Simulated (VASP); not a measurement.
VASP runs on PbI2 (space group R-3m) share one base input (PBEsol GGA, plane waves, VASP's PBE PAW potentials (set 64)) and change the settings named in each case.

File KPOINTS:
```
Automatic mesh
0
Gamma
6 6 6
0 0 0
```

INCAR:
```
ALGO=Normal
EDIFF=1E-6
ENCUT=300
GGA=PS
ISIF=2
ISMEAR=-1
LASPH=T
LCHARG=F
LMAXMIX=4
LREAL=F
LWAVE=F
NELM=100
PREC=Accurate
SIGMA=0.05
SYSTEM=PbI2
```

**POSCAR**
```
PbI2
1
    2.3133000000     1.3355840000     7.3478570000
   -2.3133000000     1.3355840000     7.3478570000
    0.0000000000    -2.6711690000     7.3478570000
Pb I
1 2
Direct
  0.0000000000   0.0000000000   0.0000000000
  0.7513470000   0.7513470000   0.7513470000
  0.2486530000   0.2486530000   0.2486530000
```

POTCAR, in this order: Pb_d I (PBE.64 set). Program: vasp_std.

```tsv
change	E(σ→0) (eV/atom)	pressure (GPa)	largest force (eV/Å)
base run	-3.1056	-1.13	0.158
GGA removed, POTCAR Pb_d I (LDA.64 set)	-3.3153	-2.09	0.237
GGA_COMPAT = .FALSE., LNONCOLLINEAR = .TRUE., LSORBIT = .TRUE., MAGMOM = 0.0 0.0 0.0 0.0 0.0 0.0 0.0 0.0 0.0, program vasp_ncl	-3.3274	-1.12	0.132
KPOINTS 7×7×7 Γ-centred mesh	-3.1058	-1.14	0.159
```
 Energies of different potentials or functionals have different zeros.  Unless said otherwise, spin-orbit coupling is left out, though it shifts the bands of the heavy elements here. At 300 eV the pressure can carry a Pulay error.

Left out are runs that ran out of time, are held back, or changed the cell or the kind of run, fixed moments of cells without a moment, rows past the twelfth, gaps on odd meshes, pressures of charged cells and columns that move by less than the noise.

The structure comes from a computed database's PbI2 entry (R-3m); how it stands against other phases isn't given here. The cell was not relaxed at this level, forces remain on its atoms.
